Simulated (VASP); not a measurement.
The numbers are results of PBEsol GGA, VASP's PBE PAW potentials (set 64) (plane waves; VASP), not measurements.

VASP ran on this input.

KPOINTS:
```
Automatic
0
gamma
8 8 8
```

File POSCAR:
```
PbSe
1.0
  0.0000000000   2.9710806671   2.9710806671
  2.9710806671   0.0000000000   2.9710806671
  2.9710806671   2.9710806671   0.0000000000
Pb Se
1 1
Direct
  0.0000000000   0.0000000000   0.0000000000
  0.5000000000   0.5000000000   0.5000000000
```

**INCAR**
```
ALGO=Normal
EDIFF=1E-6
EDIFFG=-0.02
ENCUT=500
GGA=PS
IBRION=2
ISIF=3
ISMEAR=0
LASPH=T
LCHARG=F
LMAXMIX=4
LREAL=F
LWAVE=F
NELM=100
NSW=40
PREC=Accurate
PSTRESS=100
SIGMA=0.05
SYSTEM=PbSe
```

POTCAR, in this order: Pb_d Se (PBE.64 set). Program: vasp_std.

Output of the run:

**OSZICAR**
```
       N       E                     dE             d eps       ncg     rms          rms(c)
DAV:   1     0.152033892907E+03    0.15203E+03   -0.96089E+03   820   0.143E+03
DAV:   2     0.220310650797E+01   -0.14983E+03   -0.14594E+03   848   0.352E+02
DAV:   3    -0.883634906681E+01   -0.11039E+02   -0.10929E+02  1100   0.996E+01
DAV:   4    -0.906371627208E+01   -0.22737E+00   -0.22726E+00   846   0.167E+01
DAV:   5    -0.907162224996E+01   -0.79060E-02   -0.79059E-02  1146   0.314E+00    0.294E+00
DAV:   6    -0.886086781482E+01    0.21075E+00   -0.53220E-01  1242   0.685E+00    0.181E+00
DAV:   7    -0.885300607227E+01    0.78617E-02   -0.93447E-02   948   0.197E+00    0.868E-01
DAV:   8    -0.885322847093E+01   -0.22240E-03   -0.77777E-03   986   0.122E+00    0.665E-02
DAV:   9    -0.885311344559E+01    0.11503E-03   -0.97013E-04  1238   0.388E-01    0.476E-02
DAV:  10    -0.885313278152E+01   -0.19336E-04   -0.89023E-05   890   0.873E-02    0.160E-02
DAV:  11    -0.885313094159E+01    0.18399E-05   -0.29797E-05  1192   0.706E-02    0.715E-03
DAV:  12    -0.885313089629E+01    0.45299E-07   -0.20833E-06   842   0.145E-02
   1 F= -.55792510E+01 E0= -.55792127E+01  d E =-.557925E+01
       N       E                     dE             d eps       ncg     rms          rms(c)
DAV:   1    -0.113229858688E+02   -0.24699E+01   -0.79473E+01  1022   0.153E+02    0.955E+00
DAV:   2    -0.881093053093E+01    0.25121E+01   -0.55274E+00   992   0.610E+01    0.321E+00
DAV:   3    -0.845782693922E+01    0.35310E+00   -0.15546E+00  1010   0.249E+01    0.502E-01
DAV:   4    -0.846358337079E+01   -0.57564E-02   -0.41288E-02   818   0.196E+00    0.288E-01
DAV:   5    -0.846621709339E+01   -0.26337E-02   -0.61232E-03   994   0.898E-01    0.613E-02
DAV:   6    -0.846620721583E+01    0.98776E-05   -0.30812E-04   974   0.198E-01    0.251E-02
DAV:   7    -0.846618487443E+01    0.22341E-04   -0.35969E-05   848   0.419E-02    0.428E-03
DAV:   8    -0.846618547690E+01   -0.60246E-06   -0.18340E-06   874   0.121E-02
   2 F= -.55694408E+01 E0= -.55694408E+01  d E =0.981018E-02
       N       E                     dE             d eps       ncg     rms          rms(c)
DAV:   1    -0.942002159610E+01   -0.95384E+00   -0.23883E+01  1034   0.105E+02    0.455E+00
DAV:   2    -0.882457501433E+01    0.59545E+00   -0.12651E+00  1004   0.224E+01    0.172E+00
DAV:   3    -0.871511965896E+01    0.10946E+00   -0.49264E-01  1016   0.132E+01    0.267E-01
DAV:   4    -0.871595231953E+01   -0.83266E-03   -0.13900E-02   886   0.168E+00    0.946E-02
DAV:   5    -0.871582885458E+01    0.12346E-03   -0.16588E-03  1106   0.748E-01    0.380E-02
DAV:   6    -0.871581014498E+01    0.18710E-04   -0.94842E-05  1102   0.108E-01    0.196E-02
DAV:   7    -0.871581029685E+01   -0.15187E-06   -0.20204E-05   896   0.608E-02    0.317E-03
DAV:   8    -0.871580811780E+01    0.21790E-05   -0.18727E-06   818   0.113E-02    0.713E-04
DAV:   9    -0.871580811422E+01    0.35866E-08   -0.64222E-08   442   0.302E-03
   3 F= -.56296199E+01 E0= -.56296199E+01  d E =-.503689E-01
```

File OUTCAR:
```
------------------------ aborting loop because EDIFF is reached ----------------------------------------
  FORCE on cell =-STRESS in cart. coord.  units (eV):
  Direction    XX          YY          ZZ          XY          YZ          ZX
  --------------------------------------------------------------------------------------
  Total        3.0684650      3.0684650      3.0684650      0.0000000     -0.0000000      0.0000000
  in kB       99.4257264     99.4257264     99.4257264      0.0000000     -0.0000000      0.0000000
  external PRESSURE =      -0.5742736 kB  Pullay stress =     100.0000000 kB
  volume of cell :       49.45
      direct lattice vectors                 reciprocal lattice vectors
     0.000000000  2.913182305  2.913182305    -0.171633612  0.171633612  0.171633612
     2.913182305  0.000000000  2.913182305     0.171633612 -0.171633612  0.171633612
     2.913182305  2.913182305 -0.000000000     0.171633612  0.171633612 -0.171633612
  FREE ENERGIE OF THE ION-ELECTRON SYSTEM (eV)
  ---------------------------------------------------
  free  energy   TOTEN  =        -8.7158081142 eV

  energy  without entropy=       -8.7158081142  energy(sigma->0) =       -8.71580811
  enthalpy is  TOTEN    =        -5.6296199366 eV   P V=        3.0861881777

 reached required accuracy - stopping structural energy minimisation
```
(Selected blocks of OUTCAR.)

**CONTCAR**
```
PbSe
   1.00000000000000
     0.0000000000000000    2.9131823049764098    2.9131823049764098
     2.9131823049764098    0.0000000000000000    2.9131823049764098
     2.9131823049764098    2.9131823049764098   -0.0000000000000000
  Pb              Se
     1     1
Direct
     0.0000000000000000    0.0000000000000000    0.0000000000000000
     0.5000000000000000    0.5000000000000000    0.5000000000000000
```

File OUTCAR:
```
 val. band max:        6.6783262996   @ k =   0.5000   0.0000   0.0000

 cond. band min:       7.0777390480   @ k =   0.5000   0.0000   0.0000


 Fermi energy:         6.8790533101

 k-point     1 :       0.0000    0.0000    0.0000
  band No.  band energies     occupation
      1     -10.2009      2.00000
      2     -10.2009      2.00000
      3     -10.1928      2.00000
      4     -10.1928      2.00000
      5     -10.1928      2.00000
      6      -8.1174      2.00000
      7       0.8246      2.00000
      8       4.2894      2.00000
      9       4.2894      2.00000
     10       4.2894      2.00000
     11      11.8807      0.00000
     12      11.8807      0.00000
     13      11.8807      0.00000
     14      12.9870      0.00000

 k-point     2 :       0.1250    0.0000    0.0000
  band No.  band energies     occupation
      1     -10.2073      2.00000
      2     -10.2073      2.00000
      3     -10.1924      2.00000
      4     -10.1849      2.00000
      5     -10.1849      2.00000
      6      -7.9646      2.00000
      7       0.1498      2.00000
      8       4.3443      2.00000
      9       4.3443      2.00000
     10       4.8008      2.00000
     11      10.5445      0.00000
     12      10.9809      0.00000
     13      10.9809      0.00000
     14      12.8152      0.00000

 k-point     3 :       0.2500    0.0000    0.0000
  band No.  band energies     occupation
      1     -10.2246      2.00000
      2     -10.2246      2.00000
      3     -10.1923      2.00000
      4     -10.1640      2.00000
      5     -10.1640      2.00000
      6      -7.5354      2.00000
      7      -1.1583      2.00000
      8       4.5043      2.00000
      9       4.5043      2.00000
     10       5.6275      2.00000
     11       8.9060      0.00000
     12       9.6167      0.00000
     13       9.6167      0.00000
     14      13.0535      0.00000

 k-point     4 :       0.3750    0.0000    0.0000
  band No.  band energies     occupation
...
```

Energy and stress use the plane-wave basis of the starting cell. Unless said otherwise, spin-orbit coupling is left out, though it shifts the bands of the heavy elements here. The band edges are the extremes on the 8×8×8 mesh only, so their difference isn't a safe band gap: pressure first closes the gap of rock salt PbSe at L and then inverts the band edges there, and inverted bands without spin-orbit coupling cross near L, between the mesh points.

The compound is PbSe in the rock salt structure. This run relaxes it under an external pressure of 10 GPa, where real PbSe has already turned into an orthorhombic phase, so the rock salt cell here is a metastable one. Symmetry was kept, so distortions that lower it aren't found.
